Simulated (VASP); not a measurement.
These are r2SCAN meta-GGA, VASP's PBE PAW potentials (set 64) (plane waves; VASP 6.6.1) values and carry that method's errors. For the first row: Settings: 400 eV cut-off, 10×10×10 Γ-centred mesh, tetrahedra with Blöchl corrections, potentials Cu Sn_d.

```json
[
 {"system": "Cu3Sn (space group Fm-3m)", "energy (eV/atom)": "-14.2240"},
 {"system": "Cu (fcc)", "energy (eV/atom)": "-10.8262"},
 {"system": "Sn (beta)", "energy (eV/atom)": "-24.6218"}
]
```

The Cu3Sn cell is the cubic D0₃-type structure, not the orthorhombic phase that is stable at room temperature. The references are the elements' solids at the same level; no temperature or zero-point terms are added.

Problem. What is the formation energy per atom of Cu$_{3}$Sn in this cubic structure?

Solution. The references average (3×(-10.8262) + 1×(-24.6218))/4 = -14.2751 eV, so the formation energy is -14.2240 − (-14.2751) = 0.051 eV/atom.
